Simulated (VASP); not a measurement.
Computed with PBE GGA, VASP's PBE PAW potentials (set 64) (plane waves; VASP 6.6.1).

Input for VASP

### INCAR
```
SYSTEM = KCl
PREC = Accurate; ENCUT = 480; LREAL = F
LASPH = T
EDIFF = 1E-7; NELM = 100; ALGO = Normal
ISMEAR = 0; SIGMA = 0.05
GGA = PE
ISIF = 2
LWAVE = F; LCHARG = F
```

### KPOINTS
```
Automatic mesh
0
Gamma
8 8 8
0 0 0
```

POSCAR:
```
KCl
1
    0.0000000000     3.1919840152     3.1600641750
    3.1919840152     0.0000000000     3.1600641750
    3.1919840152     3.1919840152     0.0000000000
K Cl
1 1
Direct
  0.0000000000   0.0000000000   0.0000000000
  0.5000000000   0.5000000000   0.5000000000
```

POTCAR, in this order: K_sv Cl (PBE.64 set). Program: vasp_std.

The run wrote:

### OSZICAR
```
       N       E                     dE             d eps       ncg     rms          rms(c)
DAV:   1     0.100930406362E+03    0.10093E+03   -0.69832E+03  1416   0.112E+03
DAV:   2    -0.119584474423E+01   -0.10213E+03   -0.94780E+02  1884   0.267E+02
DAV:   3    -0.691107910379E+01   -0.57152E+01   -0.56883E+01  1828   0.598E+01
DAV:   4    -0.710887555051E+01   -0.19780E+00   -0.19757E+00  2472   0.992E+00
DAV:   5    -0.711082145461E+01   -0.19459E-02   -0.19459E-02  1856   0.894E-01    0.320E+00
DAV:   6    -0.681149711794E+01    0.29932E+00   -0.56199E-01  1684   0.406E+00    0.263E+00
DAV:   7    -0.679529120075E+01    0.16206E-01   -0.13533E-01  1792   0.222E+00    0.153E+00
DAV:   8    -0.680811483314E+01   -0.12824E-01   -0.20426E-02  1908   0.123E+00    0.181E-01
DAV:   9    -0.680901819197E+01   -0.90336E-03   -0.14813E-03  1860   0.262E-01    0.104E-01
DAV:  10    -0.680970290968E+01   -0.68472E-03   -0.68448E-04  1608   0.209E-01    0.119E-02
DAV:  11    -0.680971504417E+01   -0.12134E-04   -0.20960E-05  2028   0.323E-02    0.562E-03
DAV:  12    -0.680971884630E+01   -0.38021E-05   -0.53650E-06  1708   0.176E-02    0.291E-03
DAV:  13    -0.680971896668E+01   -0.12039E-06   -0.61524E-07  1824   0.625E-03    0.720E-04
DAV:  14    -0.680971906697E+01   -0.10028E-06   -0.63729E-08  1348   0.216E-03    0.111E-04
DAV:  15    -0.680971909058E+01   -0.23608E-07   -0.55440E-09  1292   0.637E-04
   1 F= -.68097191E+01 E0= -.68097191E+01  d E =-.163955E-14
```

**OUTCAR**
```
------------------------ aborting loop because EDIFF is reached ----------------------------------------
  FORCE on cell =-STRESS in cart. coord.  units (eV):
  Direction    XX          YY          ZZ          XY          YZ          ZX
  --------------------------------------------------------------------------------------
  Total        0.0180849      0.0180849      0.1499385      0.0000000      0.0000000      0.0000000
  in kB        0.4499667      0.4499667      3.7305799      0.0000000      0.0000000      0.0000000
  external PRESSURE =       1.5435045 kB  Pullay stress =       0.0000000 kB
  volume of cell :       64.39
      direct lattice vectors                 reciprocal lattice vectors
     0.000000000  3.191984015  3.160064175    -0.156642388  0.156642388  0.158224635
     3.191984015  0.000000000  3.160064175     0.156642388 -0.156642388  0.158224635
     3.191984015  3.191984015  0.000000000     0.156642388  0.156642388 -0.158224635
  FREE ENERGIE OF THE ION-ELECTRON SYSTEM (eV)
  ---------------------------------------------------
  free  energy   TOTEN  =        -6.8097190906 eV

  energy  without entropy=       -6.8097190906  energy(sigma->0) =       -6.80971909
```
(Selected blocks of OUTCAR.)

The compound is KCl in the rock salt structure. This cell was strained or had an atom moved on purpose.
